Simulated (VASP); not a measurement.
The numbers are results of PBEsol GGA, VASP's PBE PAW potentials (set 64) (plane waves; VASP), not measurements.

VASP input:

**POSCAR**
```
SrTe
1.0
  0.0000000000   3.3079885756   3.3079885756
  3.3079885756   0.0000000000   3.3079885756
  3.3079885756   3.3079885756   0.0000000000
Sr Te
1 1
Cart
  0.0000000000   0.0000000000   0.0000000000
  3.3079885756   3.3079885756   3.3079885756
```

**KPOINTS**
```
k-points along high-symmetry lines
15
Line-mode
Reciprocal
  0.000000   0.000000   0.000000 ! GAMMA
  0.500000   0.000000   0.500000 ! X

  0.500000   0.000000   0.500000 ! X
  0.625000   0.250000   0.625000 ! U

  0.375000   0.375000   0.750000 ! K
  0.000000   0.000000   0.000000 ! GAMMA

  0.000000   0.000000   0.000000 ! GAMMA
  0.500000   0.500000   0.500000 ! L

  0.500000   0.500000   0.500000 ! L
  0.500000   0.250000   0.750000 ! W

  0.500000   0.250000   0.750000 ! W
  0.500000   0.000000   0.500000 ! X
```

### INCAR
```
SYSTEM  =  SrTe
PREC  =  Accurate; ENCUT  =  520; LREAL  =  .FALSE.
LASPH  =  .TRUE.; ICHARG  =  11
EDIFF  =  1E-7; NELM  =  100; ALGO  =  Normal
LMAXMIX  =  4
ISMEAR  =  0; SIGMA  =  0.05
GGA  =  PS
LWAVE  =  .FALSE.; LCHARG  =  .FALSE.; LORBIT  =  11
```

POTCAR, in this order: Sr_sv Te (PBE.64 set). Program: vasp_std. Read from the step before: CHGCAR.

Output

OUTCAR:
```
 ion  position               nearest neighbor table
   1  0.000  0.000  0.000-   2 3.31   2 3.31   2 3.31   2 3.31   2 3.31   2 3.31
   2  0.500  0.500  0.500-   1 3.31   1 3.31   1 3.31   1 3.31   1 3.31   1 3.31
  LATTYP: Found a face centered cubic cell.
 ALAT       =     6.6159771512
 Subroutine PRICEL returns:
 Original cell was already a primitive cell.
 Subroutine GETGRP returns: Found 48 space group operations
The static configuration has the point symmetry O_h .
The dynamic configuration has the point symmetry O_h .
 Subroutine INISYM returns: Found 48 space group operations
   k-points           NKPTS =     90   k-points in BZ     NKDIM =     90   number of bands    NBANDS=     12
   number of dos      NEDOS =    301   number of ions     NIONS =      2
   total plane-waves  NPLWV =  46656
   dimension x,y,z NGX =    36 NGY =   36 NGZ =   36
   dimension x,y,z NGXF=    72 NGYF=   72 NGZF=   72
   ions per type =               1   1
   PREC   = accura    normal or accurate (medium, high low for compatibility)
   ISTART =      0    job   : 0-new  1-cont  2-samecut
   ICHARG =     11    charge: 1-file 2-atom 10-const
   ISPIN  =      1    spin polarized calculation?
   LNONCOLLINEAR =      F non collinear calculations
   LSORBIT =      F    spin-orbit coupling
   INIWAV =      1    electr: 0-lowe 1-rand  2-diag
   ENCUT  =  520.0 eV  38.22 Ry    6.18 a.u.   8.70  8.70  8.70*2*pi/ulx,y,z
   NELM   =    100;   NELMIN=  2; NELMDL= -5     # of ELM steps
   EDIFF  = 0.1E-06   stopping-criterion for ELM
   LREAL  =      F    real-space projection
   NLSPLINE    = F    spline interpolate recip. space projectors
   LMAXMIX     =    4 max onsite mixed and CHGCAR
   VOSKOWN=      0    Vosko Wilk Nusair interpolation
   EDIFFG = 0.1E-05   stopping-criterion for IOM
   NSW    =      0    number of steps for IOM
   NBLOCK =      1;   KBLOCK =      1    inner block; outer block
   IBRION =     -1    ionic relax: 0-MD 1-quasi-New 2-CG
   NFREE  =      0    steps in history (QN), initial steepest desc. (CG)
   ISIF   =      2    stress and relaxation
   ISYM   =      2    0-nonsym 1-usesym 2-fastsym
   TEIN   =    0.0    initial temperature
   TEBEG  =    0.0;   TEEND  =   0.0 temperature during run
...
```

**OSZICAR**
```
       N       E                     dE             d eps       ncg     rms          rms(c)
DAV:   1     0.710930760677E+02    0.71093E+02   -0.70675E+03  2160   0.116E+03
DAV:   2    -0.313642916773E+01   -0.74230E+02   -0.69493E+02  2624   0.204E+02
DAV:   3    -0.745574900118E+01   -0.43193E+01   -0.42469E+01  3148   0.439E+01
DAV:   4    -0.763597863065E+01   -0.18023E+00   -0.18000E+00  3216   0.807E+00
DAV:   5    -0.763860989534E+01   -0.26313E-02   -0.26310E-02  2892   0.992E-01
DAV:   6    -0.763865763230E+01   -0.47737E-04   -0.47736E-04  3012   0.119E-01
DAV:   7    -0.763865824509E+01   -0.61280E-06   -0.61278E-06  3028   0.147E-02
DAV:   8    -0.763865825521E+01   -0.10115E-07   -0.10129E-07  2312   0.188E-03
   1 F= -.76386583E+01 E0= -.76386583E+01  d E =-.419560E-21
```

### OUTCAR
```
 val. band max:        2.8834891569   @ k =   0.0000   0.0000   0.0000

 cond. band min:       4.4360314422   @ k =   0.5000   0.0000   0.5000



 k-point     1 :       0.0000    0.0000    0.0000
  band No.  band energies     occupation
      1     -31.6431      2.00000
      2     -13.6607      2.00000
      3     -13.6607      2.00000
      4     -13.6607      2.00000
      5      -7.1990      2.00000
      6       2.8835      2.00000
      7       2.8835      2.00000
      8       2.8835      2.00000
      9       5.6753      0.00000
     10       6.0724      0.00000
     11       6.0724      0.00000
     12       6.0724      0.00000

 k-point     2 :       0.0357    0.0000    0.0357
  band No.  band energies     occupation
      1     -31.6430      2.00000
      2     -13.6625      2.00000
      3     -13.6612      2.00000
      4     -13.6612      2.00000
      5      -7.1887      2.00000
      6       2.7675      2.00000
      7       2.8631      2.00000
      8       2.8631      2.00000
      9       5.7644      0.00000
     10       6.0372      0.00000
     11       6.1235      0.00000
     12       6.1235      0.00000

 k-point     3 :       0.0714    0.0000    0.0714
  band No.  band energies     occupation
      1     -31.6428      2.00000
      2     -13.6677      2.00000
      3     -13.6626      2.00000
      4     -13.6626      2.00000
      5      -7.1587      2.00000
      6       2.4797      2.00000
      7       2.8063      2.00000
      8       2.8063      2.00000
      9       5.9384      0.00000
     10       5.9507      0.00000
     11       6.2713      0.00000
     12       6.2713      0.00000

 k-point     4 :       0.1071    0.0000    0.1071
  band No.  band energies     occupation
      1     -31.6424      2.00000
      2     -13.6758      2.00000
      3     -13.6649      2.00000
      4     -13.6649      2.00000
      5      -7.1120      2.00000
      6       2.1213      2.00000
      7       2.7243      2.00000
...
```

The density is held fixed in this step, so its total energy and stress have no physical meaning. Unless said otherwise, spin-orbit coupling is left out, though it shifts the bands of the heavy elements here.

The compound is SrTe in the rock salt structure. It was relaxed first.
